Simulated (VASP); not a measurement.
# MgI2 in VASP: single point with HSE06

Aim: the single point of MgI2 with HSE06.

All numbers are computed with VASP 6.6.1; they aren't measurements. Logs are shortened: lines on timing, memory, paths and dates and some standing lists are left out, and cuts for length are marked.

## Step 1: The cell of the first run

The cell holds a slab with vacuum, 6 atoms: a = 4.127 Å, b = 4.127 Å, c = 44.900 Å, α = 90.00°, β = 90.00°, γ = 120.00°.

## Step 2: Single point, HSE06

POSCAR

```
MgI2
1.0
    4.1273425794      0.0000000000      0.0000000000
   -2.0636712897      3.5743835239      0.0000000000
    0.0000000000      0.0000000000     44.9000000000
Mg I
2 4
Direct
    0.0000000000      0.0000000000      0.4164287295
    0.0000000000      0.0000000000      0.5835712705
    0.3333333333      0.6666666667      0.4538628034
    0.6666666667      0.3333333333      0.3789632776
    0.6666666667      0.3333333333      0.6210367224
    0.3333333333      0.6666666667      0.5461371966
```

INCAR.step1

```
SYSTEM = MgI2
  ALGO = Normal
  DIPOL = 0.5 0.5 0.500
  EDIFF = 1E-5
  ENCUT = 520
  GGA = PE
  IDIPOL = 3
  ISIF = 2
  ISMEAR = 0
  LASPH = .TRUE.
  LCHARG = .FALSE.
  LDIPOL = .TRUE.
  LREAL = .FALSE.
  LUSENCCL = .FALSE.
  LWAVE = .TRUE.
  NBANDS = 25
  NELM = 80
  PREC = Accurate
  SIGMA = 0.01
```

INCAR.step2

```
SYSTEM = MgI2
  ALGO = Normal
  DIPOL = 0.5 0.5 0.500
  EDIFF = 1E-7
  ENCUT = 520
  GGA = PE
  HFSCREEN = 0.2079
  IDIPOL = 3
  ISIF = 2
  ISMEAR = 0
  ISTART = 1
  LASPH = .TRUE.
  LCHARG = .FALSE.
  LDIPOL = .TRUE.
  LHFCALC = .TRUE.
  LREAL = .FALSE.
  LUSENCCL = .FALSE.
  LWAVE = .FALSE.
  NBANDS = 25
  NELM = 80
  PREC = Accurate
  PRECFOCK = Fast
  SIGMA = 0.01
```

KPOINTS

```
k-points
0
G
  3 3 1
  0 0 0
```

Potentials or basis: VASP PAW PBE potentials, release 64 (Mg, I).

On the command line:

```
cat potpaw_PBE.64/Mg/POTCAR potpaw_PBE.64/I/POTCAR > POTCAR
cp INCAR.step1 INCAR
mpirun -np 1 vasp_std > vasp.out
cp INCAR.step2 INCAR
mpirun -np 1 vasp_std > vasp.out
```

OUTCAR:

```text
SYSTEM = MgI2
   EDIFF = 1E-7
   ENCUT = 520
   GGA = PE
   HFSCREEN = 0.2079
   ISIF = 2
   ISMEAR = 0
   ISTART = 1
   LASPH = .TRUE.
   LHFCALC = .TRUE.
   LREAL = .FALSE.
   NELM = 80
   PREC = Accurate
   PRECFOCK = Fast

 ion  position               nearest neighbor table
   1  0.000  0.000  0.416-   3 2.92   3 2.92   3 2.92   4 2.92   4 2.92   4 2.92
   2  0.000  0.000  0.584-   6 2.92   6 2.92   6 2.92   5 2.92   5 2.92   5 2.92
   3  0.333  0.667  0.454-   1 2.92   1 2.92   1 2.92
   4  0.667  0.333  0.379-   1 2.92   1 2.92   1 2.92
   5  0.667  0.333  0.621-   2 2.92   2 2.92   2 2.92
   6  0.333  0.667  0.546-   2 2.92   2 2.92   2 2.92

  LATTYP: Found a hexagonal cell.
 ALAT       =     4.1273425794
 C/A-ratio  =    10.8786705092

  Lattice vectors:

 A1 = (   4.1273425794,   0.0000000000,   0.0000000000)
 A2 = (  -2.0636712897,   3.5743835239,   0.0000000000)
 A3 = (   0.0000000000,   0.0000000000,  44.9000000000)

Analysis of symmetry for initial positions (statically):
=====================================================================
 Subroutine PRICEL returns:
 Original cell was already a primitive cell.

 Routine SETGRP: Setting up the symmetry group for a
 hexagonal supercell.

 Subroutine GETGRP returns: Found 12 space group operations
 (whereof 12 operations were pure point group operations)
 out of a pool of 24 trial point group operations.

The static configuration has the point symmetry D_3h.

Analysis of symmetry for dynamics (positions and initial velocities):
=====================================================================
 Subroutine PRICEL returns:
 Original cell was already a primitive cell.

 Routine SETGRP: Setting up the symmetry group for a
 hexagonal supercell.

 Subroutine GETGRP returns: Found 12 space group operations
 (whereof 12 operations were pure point group operations)
 out of a pool of 24 trial point group operations.

The dynamic configuration has the point symmetry D_3h.

 Subroutine INISYM returns: Found 12 space group operations
 (whereof 12 operations are pure point group operations),
 and found     1 'primitive' translations

----------------------------------------------------------------------------------------

                                     Primitive cell

  volume of cell :     662.3965

  direct lattice vectors                    reciprocal lattice vectors
[... 89 lines left out ...]
   EFERMI_NEDOS =   21; number of points for ismear=-14 and -15
   IALGO  =     38    algorithm
   IMIX   =      1    mixing-type and parameters
     AMIX     =   0.40;   BMIX     =  1.00
     AMIX_MAG =   1.60;   BMIX_MAG =  1.00
  volume/ion in A,a.u.               =     110.40       745.01
  Fermi-wavevector in a.u.,A,eV,Ry     =   0.596237  1.126724  4.836849  0.355498
  Thomas-Fermi vector in A             =   1.646506
   LORBIT       =      0    0 simple, 1 ext, 2 COOP (PROOUT), +10 PAW based schemes
   GGA     = PE    functional components
   LHFCALC =     T    Hartree Fock is set to
   PRECFOCK=fast      Normal, Fast or Accurate (Low or Medium for compatibility)
   ENCUT4O =  -1.0   cutoff for four orbital integrals eV
   NKREDX  =     1    reduce k-point grid by
   NKREDY  =     1    reduce k-point grid by
   NKREDZ  =     1    reduce k-point grid by
   AEXX    =    0.2500 exact exchange contribution
   HFSCREEN=    0.2079 screening length (either q_TF or 0.3 A-1)
   HFSCREENC=   0.2079 screening length for correlation (either q_TF or 0.3 A-1)
   ENCUTFOCK=  -1.0 apply spherical cutoff to Coloumb kernel
   IVDW    =     0    specifies the selected vdW correction
   LEPSILON=     F    determine dielectric tensor
   LRPA    =     F    only Hartree local field effects (RPA)
 non-spin polarized calculation
 Gauss-broadening in eV      SIGMA  =   0.01
  energy-cutoff  :      520.00
  volume of cell :      662.40
 maximum number of plane-waves:     17957
 NGX is ok and might be reduce to    32
  NGX = 18; NGY = 18; NGZ =196

 number of electron      32.0000002 magnetization

 dipolmoment           0.000000      0.000000      0.000000 electrons x Angstroem

 Free energy of the ion-electron system (eV)
  ---------------------------------------------------
  ext. energy  EPLUGINS =         0.00000000
  ---------------------------------------------------
  free energy    TOTEN  =       -18.13401505 eV

  energy without entropy =      -18.13401505  energy(sigma->0) =      -18.13401505

 E-fermi :  -4.2414     XC(G=0):  -2.3229

 val. band max:       -4.3366960156   @ k =   0.0000   0.0000   0.0000
 cond. band min:       0.6057697269   @ k =   0.0000   0.0000   0.0000
 fundamental gap:      4.9424657425
 Fermi energy:        -4.2413716711

 k-point     1 :       0.0000    0.0000    0.0000
  band No.  band energies     occupation
      1     -17.3310      2.00000
      2     -17.2905      2.00000
      3     -16.7391      2.00000
      4     -16.6884      2.00000
      5      -7.8360      2.00000
      6      -7.5213      2.00000
[... 73 lines left out ...]
     24       4.7274      0.00000
     25       4.7581      0.00000

------------------------ aborting loop because EDIFF is reached ----------------------------------------

 vacuum level on the upper side and lower side of the slab       (xc-potential included)        -0.022        -0.022

  FORCE on cell =-STRESS in cart. coord.  units (eV):
  Direction    XX          YY          ZZ          XY          YZ          ZX
  --------------------------------------------------------------------------------------
  -------------------------------------------------------------------------------------
  Total        1.8406339      1.8406339     -0.1320340      0.0000000      0.0000000      0.0000000
  in kB        4.4520496      4.4520496     -0.3193585      0.0000000      0.0000000      0.0000000
  external PRESSURE =       2.8615802 kB  Pullay stress =       0.0000000 kB

 VOLUME and BASIS-vectors are now :
 -----------------------------------------------------------------------------
  energy-cutoff  :      520.00
  volume of cell :      662.40
      direct lattice vectors                 reciprocal lattice vectors
     4.127342579  0.000000000  0.000000000     0.242286648  0.139884262 -0.000000000
    -2.063671290  3.574383524  0.000000000     0.000000000  0.279768523  0.000000000
     0.000000000  0.000000000 44.900000000     0.000000000 -0.000000000  0.022271715

 POSITION                                       TOTAL-FORCE (eV/Angst)
 -----------------------------------------------------------------------------------
      0.00000      0.00000     18.69765         0.000000     -0.000000     -0.018110
      0.00000      0.00000     26.20235         0.000000     -0.000000      0.018110
     -0.00000      2.38292     20.37844        -0.000000      0.000000     -0.157447
      2.06367      1.19146     17.01545         0.000000     -0.000000      0.083955
      2.06367      1.19146     27.88455         0.000000     -0.000000     -0.083955
     -0.00000      2.38292     24.52156        -0.000000      0.000000      0.157447
 -----------------------------------------------------------------------------------
    total drift:                               -0.000003     -0.000000      0.000004

  FREE ENERGIE OF THE ION-ELECTRON SYSTEM (eV)
  ---------------------------------------------------
  free  energy   TOTEN  =       -18.1340150463 eV

  energy  without entropy=      -18.1340150463  energy(sigma->0) =      -18.13401505

 vacuum level on the upper side and lower side of the slab         2.637         2.637
```

OSZICAR.step1:

```text
N       E                     dE             d eps       ncg     rms          rms(c)
DAV:   1     0.242094134325E+03    0.24209E+03   -0.87097E+03   150   0.858E+02
DAV:   2     0.222843362395E+02   -0.21981E+03   -0.20706E+03   249   0.141E+02
DAV:   3    -0.140298574016E+02   -0.36314E+02   -0.36062E+02   186   0.673E+01
DAV:   4    -0.154409031465E+02   -0.14110E+01   -0.14104E+01   212   0.169E+01
DAV:   5    -0.154683428845E+02   -0.27440E-01   -0.27438E-01   212   0.278E+00    0.553E+00
DAV:   6    -0.151861662614E+02    0.28218E+00   -0.34715E-01   196   0.217E+00    0.383E+00
DAV:   7    -0.151488995270E+02    0.37267E-01   -0.53099E-01   195   0.272E+00    0.898E-01
DAV:   8    -0.151290062068E+02    0.19893E-01   -0.65000E-02   188   0.101E+00    0.515E-01
DAV:   9    -0.151295405496E+02   -0.53434E-03   -0.64271E-03   204   0.344E-01    0.364E-01
DAV:  10    -0.151294289923E+02    0.11156E-03   -0.55068E-04   188   0.132E-01    0.803E-02
DAV:  11    -0.151294533762E+02   -0.24384E-04   -0.80072E-05   196   0.356E-02    0.336E-02
DAV:  12    -0.151294857332E+02   -0.32357E-04   -0.12549E-05   139   0.204E-02    0.323E-02
DAV:  13    -0.151294994782E+02   -0.13745E-04   -0.23974E-06   148   0.852E-03    0.991E-03
DAV:  14    -0.151295177153E+02   -0.18237E-04   -0.19320E-06   138   0.618E-03    0.106E-02
DAV:  15    -0.151295365589E+02   -0.18844E-04   -0.16803E-06   139   0.491E-03    0.870E-03
DAV:  16    -0.151295534168E+02   -0.16858E-04   -0.13155E-06   139   0.375E-03    0.307E-03
DAV:  17    -0.151295637646E+02   -0.10348E-04   -0.53148E-07   139   0.220E-03    0.286E-03
DAV:  18    -0.151295696981E+02   -0.59335E-05   -0.15461E-07   147   0.142E-03
   1 F= -.15129570E+02 E0= -.15129570E+02  d E =-.102836E-38
```

Run time: 2.3 min. Hardware: 1 × NVIDIA H100 80GB with 1 thread of AMD EPYC 7R13 (Zen 3), shared host; peak memory 1.6 GiB.

What came out:

| Quantity | Value |
| --- | --- |
| Free energy | -18.1340 eV |
| Largest force | 0.157 eV/Å |
| Band gap on the k mesh | 4.94 eV |

Forces in eV/Å, atoms in the order of the input:
```
Mg   0.000  0.000 -0.018
Mg   0.000  0.000  0.018
I    0.000  0.000 -0.157
I    0.000  0.000  0.084
I    0.000  0.000 -0.084
I    0.000  0.000  0.157
```

Caveat: the k points lie up to 0.59 Å⁻¹ apart; the PAW data sets were made with another functional, which shifts forces and pressure a little; spin-orbit coupling is left out, which moves the levels of the heavy elements.
